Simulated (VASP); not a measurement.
A VASP 6.6.1 single-point calculation on AgF

INCAR

```
LCHARG = .FALSE.
AMIX = 3
IMIX = 1
LREAL = .FALSE.
LASPH = .TRUE.
EDIFF = 1E-7
NBANDS = 16
BMIX = 0.0001
ISIF = 2
ENCUT = 520
NSW = 0
GGA = PE
NELM = 85
PREC = Accurate
ISMEAR = -1
LWAVE = .FALSE.
IBRION = -1
SIGMA = 0.02
```

KPOINTS

```
KPOINTS created by Atomic Simulation Environment
0
Gamma
8 8 8
0 0 0
```

POSCAR

```
Ag F
 1.0000000000000000
     0.0000000000000000    2.8078905514999999    2.3239376654999999
     2.8078905514999999    0.0000000000000000    2.3239376654999999
     2.8078905514999999    2.8078905514999999    0.0000000000000000
 Ag  F
   1   1
Cartesian
  0.0000000000000000  0.0000000000000000  0.0000000000000000
  1.4039452757499999  1.4039452757499999  1.1619688327500000
```

The recommended PBE PAW datasets give the neutral cell 18 valence electrons.

Command

```
mpirun -np 1 vasp_std
```

OSZICAR

```
N       E                     dE             d eps       ncg     rms          rms(c)
DAV:   1     0.101835759469E+03    0.10184E+03   -0.94009E+03  1912   0.104E+03
DAV:   2    -0.437024452280E+01   -0.10621E+03   -0.97597E+02  2192   0.251E+02
DAV:   3    -0.714847689753E+01   -0.27782E+01   -0.27732E+01  2304   0.425E+01
DAV:   4    -0.716064296018E+01   -0.12166E-01   -0.12166E-01  2384   0.297E+00
DAV:   5    -0.716074078045E+01   -0.97820E-04   -0.97820E-04  2360   0.268E-01    0.674E+00
DAV:   6    -0.894469088548E+02   -0.82286E+02   -0.21005E+02  1896   0.151E+02    0.577E+01
DAV:   7    -0.442322612809E+04   -0.43338E+04   -0.25880E+04  3776   0.108E+03    0.269E+02
```

Standard output (part)

```
POSCAR found type information on POSCAR AgF
 POSCAR found :  2 types and       2 ions
 LDA part: xc-table for (Slater+PW92), standard interpolation
 POSCAR, INCAR and KPOINTS ok, starting setup
 WAVECAR not read
 entering main loop
|     EEEEEEE  RRRRRR   RRRRRR   OOOOOOO  RRRRRR      ###     ###     ###     |
|     E        R     R  R     R  O     O  R     R     ###     ###     ###     |
|     E        R     R  R     R  O     O  R     R     ###     ###     ###     |
|     EEEEE    RRRRRR   RRRRRR   O     O  RRRRRR       #       #       #      |
|     E        R    R   R    R   O     O  R    R      ###     ###     ###     |
|     EEEEEEE  R     R  R     R  OOOOOOO  R     R     ###     ###     ###     |
|     ERROR FEXCP: supplied Exchange-correletion table                        |
|      is too small, maximal index : 5988                                     |
|       ---->  I REFUSE TO CONTINUE WITH THIS SICK JOB ... BYE!!! <----       |
```

VASP stopped with an error.

Question: Find the fault in these files.

Answer: Mixing far too strong. VASP stopped with an error.

Run time: the VASP run behind this (2 atoms in its input) lasted 16 s of wall time on one MPI rank of Intel Xeon Platinum 8488C. The host was shared with other jobs, which can slow a run.
